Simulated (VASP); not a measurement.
VASP runs on MnAs (space group P6_3/mmc) share one base input (LDA (Ceperley-Alder, Perdew-Zunger), plane waves, VASP's LDA PAW potentials (set 64)) and change the settings named in each case.

### POSCAR
```
MnAs
1
    3.8100630000     0.0000000000     0.0000000000
   -1.9050310000     3.2996110000     0.0000000000
    0.0000000000     0.0000000000     5.8116910000
Mn As
2 2
Direct
  0.0000000000   0.0000000000   0.0000000000
  0.0000000000   0.0000000000   0.5000000000
  0.6666670000   0.3333330000   0.7500000000
  0.3333330000   0.6666670000   0.2500000000
```

KPOINTS:
```
Automatic mesh
0
Gamma
8 8 5
0 0 0
```

INCAR:
```
# general
SYSTEM  = MnAs
PREC    = Accurate
ENCUT   = 300   # plane-wave cut-off (eV)
LREAL   = .False.   # projection in real space or not
LASPH   = .True.   # aspherical one-centre terms

# electronic loop
EDIFF   = 1E-6   # SCF stop (eV)
NELM    = 100
ALGO    = Normal   # blocked Davidson
LMAXMIX = 4   # l cut-off of mixed one-centre charges

# smearing
ISMEAR  = -1
SIGMA   = 0.136   # width (eV)

# spin
ISPIN   = 2

# ions
ISIF    = 2   # forces and stress, cell fixed

# output
LWAVE   = .False.
LCHARG  = .False.
LORBIT  = 11   # lm-projected
```

POTCAR, in this order: Mn_pv As (LDA.64 set). Program: vasp_std. The INCAR's line for the spin-polarised start is left out here.

```json
[
 {"change": "base run", "E (eV/atom)": "-7.6188", "P (GPa)": "-17.11", "moment (μB)": "6.27", "−TS (eV)": "-0.1852"},
 {"change": "SIGMA = 0.8", "E (eV/atom)": "-7.5571", "P (GPa)": "-16.97", "moment (μB)": "0.00", "−TS (eV)": "-9.8597"},
 {"change": "GGA = PS, IVDW = 12, POTCAR Mn_pv As (PBE.64 set)", "E (eV/atom)": "-7.7947", "P (GPa)": "-14.51", "moment (μB)": "6.71", "−TS (eV)": "-0.1519"},
 {"change": "GGA_COMPAT = .FALSE., ISPIN removed, LNONCOLLINEAR = .TRUE., LSORBIT = .TRUE., another spin-polarised start, program vasp_ncl", "E (eV/atom)": "-7.6331", "P (GPa)": "-17.10", "moment (μB)": "-", "−TS (eV)": "-0.1856"},
 {"change": "KPOINTS 8×8×5 Γ-centred mesh shifted by (0, 0, 0.5)", "E (eV/atom)": "-7.6203", "P (GPa)": "-17.10", "moment (μB)": "6.27", "−TS (eV)": "-0.1781"},
 {"change": "GGA_COMPAT = .FALSE., ISPIN removed, LNONCOLLINEAR = .TRUE., another spin-polarised start, program vasp_ncl", "E (eV/atom)": "-7.6191", "P (GPa)": "-17.09", "moment (μB)": "-", "−TS (eV)": "-0.1852"},
 {"change": "ENCUT = 390", "E (eV/atom)": "-7.6156", "P (GPa)": "-17.32", "moment (μB)": "6.27", "−TS (eV)": "-0.1853"}
]
```
 Energies of different potentials or functionals have different zeros. The stress is not fully converged at the base cut-off: raising ENCUT to 390 eV takes the pressure from -17.11 to -17.32 GPa. A negative pressure means that the cell would shrink if relaxed. E is the energy extrapolated to zero smearing; the moment and −TS are per four-atom cell. Every run starts ferromagnetic, with 4 μB on each Mn and none on As; the two non-collinear starts only set the direction, along z with spin-orbit coupling and along x without. Other spin orders were not tried in this run.

The structure comes from a computed database's MnAs entry with its cell rescaled, so the pressures are not those of the entry's own cell; how it stands against other phases isn't given here. The cell was not relaxed at this level.
